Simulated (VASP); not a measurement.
**RbCdCl3 in VASP 6.6.1, single-point calculation**

INCAR

```
LWAVE = .FALSE.
IBRION = -1
SIGMA = 0.02
ALGO = Fast
EDIFF = 1E-7
GGA = PE
ENCUT = 520
NBANDS = 29
ISMEAR = -1
NELM = 120
PREC = Accurate
NSW = 0
LCHARG = .FALSE.
LREAL = .FALSE.
ISIF = 2
LASPH = .TRUE.
```

KPOINTS

```
KPOINTS created by Atomic Simulation Environment
0
Gamma
6 6 6
0 0 0
```

POSCAR

```
Rb Cd Cl
 1.0000000000000000
     5.2123664483502177   -0.0000000000000000    0.0000000000000000
    -0.0000000000000000    5.2123664483502177    0.0000000000000000
    -0.0000000000000000    0.0000000000000000    5.2123664483502177
 Rb  Cd  Cl
   1   1   3
Cartesian
 -0.0000000000000000  0.0000000000000000 -0.0000000000000000
  2.6061832241751088  2.6061832241751088  2.6061832241751088
  2.6061832241751088  2.6061832241751088  0.0000000000000000
  2.6061832241751088 -0.0000000000000000  2.6061832241751088
 -0.0000000000000000  2.6061832241751088  2.6061832241751088
```

The recommended PBE PAW datasets give the neutral cell 42 valence electrons.

Command

```
mpirun -np 1 vasp_std
```

OSZICAR

```
N       E                     dE             d eps       ncg     rms          rms(c)
DAV:   1     0.293803898064E+03    0.29380E+03   -0.19675E+04  1160   0.130E+03
DAV:   2     0.639869917381E+01   -0.28741E+03   -0.27962E+03  1441   0.282E+02
DAV:   3    -0.149143880165E+02   -0.21313E+02   -0.21240E+02  1448   0.778E+01
DAV:   4    -0.154326071090E+02   -0.51822E+00   -0.51769E+00  1798   0.108E+01
DAV:   5    -0.154391076573E+02   -0.65005E-02   -0.64997E-02  1471   0.108E+00    0.841E+00
RMM:   6    -0.144814868073E+02    0.95762E+00   -0.17017E+00  1271   0.546E+00    0.726E+00
RMM:   7    -0.143850352202E+02    0.96452E-01   -0.80205E-01  1347   0.332E+00    0.311E+00
RMM:   8    -0.143807925049E+02    0.42427E-02   -0.54124E-02  1394   0.124E+00    0.111E+00
RMM:   9    -0.143813413554E+02   -0.54885E-03   -0.14783E-02  1403   0.685E-01    0.197E-01
RMM:  10    -0.143815747745E+02   -0.23342E-03   -0.28337E-03  1548   0.270E-01    0.924E-02
RMM:  11    -0.143817449194E+02   -0.17014E-03   -0.70731E-04  1477   0.185E-01    0.476E-02
RMM:  12    -0.143817570707E+02   -0.12151E-04   -0.26241E-04  1690   0.838E-02    0.151E-02
RMM:  13    -0.143817596954E+02   -0.26247E-05   -0.55088E-05  1783   0.358E-02    0.141E-02
RMM:  14    -0.143817622233E+02   -0.25279E-05   -0.18430E-05  1844   0.193E-02    0.496E-03
RMM:  15    -0.143817622856E+02   -0.62269E-07   -0.65699E-06  1704   0.112E-02    0.153E-03
RMM:  16    -0.143817623928E+02   -0.10721E-06   -0.28209E-06  1704   0.686E-03    0.240E-03
RMM:  17    -0.143817625786E+02   -0.18582E-06   -0.11049E-06  1385   0.361E-03    0.106E-03
RMM:  18    -0.143817626669E+02   -0.88284E-07   -0.48512E-07  1196   0.225E-03
   1 F= -.14381763E+02 E0= -.14381763E+02  d E =-.287181E-12
```

Standard output (part)

```
POSCAR found type information on POSCAR RbCdCl
 POSCAR found :  3 types and       5 ions
 LDA part: xc-table for (Slater+PW92), standard interpolation
 POSCAR, INCAR and KPOINTS ok, starting setup
 WAVECAR not read
 entering main loop
WARNING in EDDRMM: call to ZHEGV failed, returncode =   6  3     25
```

From OUTCAR

```
k-points           NKPTS =     20   k-points in BZ     NKDIM =     20   number of bands    NBANDS=     29

   NELECT =      42.0000    total number of electrons

   dimension x,y,z NGX =    40 NGY =   40 NGZ =   40
   dimension x,y,z NGXF=    80 NGYF=   80 NGZF=   80

  energy-cutoff  :      520.00
  volume of cell :      141.61
      direct lattice vectors                 reciprocal lattice vectors
     5.212366448  0.000000000  0.000000000     0.191851438  0.000000000  0.000000000
     0.000000000  5.212366448  0.000000000     0.000000000  0.191851438  0.000000000
     0.000000000  0.000000000  5.212366448     0.000000000  0.000000000  0.191851438

 k-points in reciprocal lattice and weights: KPOINTS created by Atomic Simulation Env
   0.00000000  0.00000000  0.00000000       0.005
   0.16666667  0.00000000  0.00000000       0.028
   0.33333333  0.00000000  0.00000000       0.028
   0.50000000  0.00000000  0.00000000       0.014
   0.16666667  0.16666667  0.00000000       0.056
   0.33333333  0.16666667  0.00000000       0.111
   0.50000000  0.16666667  0.00000000       0.056
   0.33333333  0.33333333  0.00000000       0.056
   ...

 E-fermi :   0.0599

 k-point     1 :       0.0000    0.0000    0.0000
  band No.  band energies     occupation
      1     -25.0638      2.00000
      2     -14.0721      2.00000
      3     -13.5289      2.00000
      4     -13.5289      2.00000
      5      -9.1515      2.00000
      6      -9.1515      2.00000
      7      -9.1515      2.00000
      8      -6.9551      2.00000
      9      -6.9551      2.00000
     10      -6.9551      2.00000
     11      -6.6824      2.00000
     12      -6.6824      2.00000
     13      -3.3163      2.00000
     14      -3.3163      2.00000
     15      -3.3163      2.00000
     16      -1.3274      2.00000
     17      -1.3274      2.00000
     18      -1.3274      2.00000
     19      -1.1238      2.00000
     20      -1.1238      2.00000
     21      -1.1238      2.00000
     22       1.3650      0.00000
     23       4.8708      0.00000
     24       6.3037      0.00000
     25       6.3037      0.00000
     26       7.4442      0.00000
     27       7.4442      0.00000
     28       7.4442      0.00000
     29      10.9242      0.00000

 k-point     2 :       0.1667    0.0000    0.0000
  band No.  band energies     occupation
      1     -25.0636      2.00000
      2     -14.0367      2.00000
      3     -13.5403      2.00000
      4     -13.5276      2.00000
      5      -9.1490      2.00000
      6      -9.1490      2.00000
      7      -9.1452      2.00000
      8      -6.9643      2.00000
      9      -6.9643      2.00000
     10      -6.9550      2.00000
     11      -6.8802      2.00000
     12      -6.6822      2.00000
     13      -3.2780      2.00000
     14      -3.2780      2.00000
     15      -3.1769      2.00000
     16      -1.3756      2.00000
     17      -1.3733      2.00000
     18      -1.3505      2.00000
     19      -1.3505      2.00000
     20      -1.1568      2.00000
     21      -1.1568      2.00000
     22       1.9238      0.00000
     23       5.1827      0.00000
     24       6.5014      0.00000
     25       6.5659      0.00000
     26       7.5539      0.00000
     27       7.6661      0.00000
     28       7.6661      0.00000
     29      10.5193      0.00000

 ...

  Total        1.2529311      1.2529311      1.2529311     -0.0000000     -0.0000000      0.0000000
  in kB       14.1753223     14.1753223     14.1753223     -0.0000000     -0.0000000      0.0000000
  external PRESSURE =      14.1753223 kB  Pullay stress =       0.0000000 kB

 POSITION                                       TOTAL-FORCE (eV/Angst)
 -----------------------------------------------------------------------------------
      0.00000      0.00000      0.00000         0.000000      0.000000      0.000000
      2.60618      2.60618      2.60618         0.000000      0.000000      0.000000
      2.60618      2.60618      0.00000         0.000000      0.000000      0.000000
      2.60618      0.00000      2.60618         0.000000      0.000000      0.000000
      0.00000      2.60618      2.60618         0.000000      0.000000      0.000000
 -----------------------------------------------------------------------------------
    total drift:                                0.000000      0.000000     -0.000000

  FREE ENERGIE OF THE ION-ELECTRON SYSTEM (eV)
  ---------------------------------------------------
  free  energy   TOTEN  =       -14.3817626669 eV

  energy  without entropy=      -14.3817626669  energy(sigma->0) =      -14.38176267
```

It converged. Results: gap between bands v and c on the k mesh 1.83 eV; least direct gap on the k mesh 2.49 eV; pressure 1.4 GPa. Band v is the last that the valence electrons fill when counted band by band, and c is the next.

On sound settings PBE gives a gap of 1.83 eV on its mesh and a pressure of 1.4 GPa for the intended cell.

The run took about 90 s on one core of a shared host (Intel Xeon Platinum 8488C) and held 0.28 GiB at most.
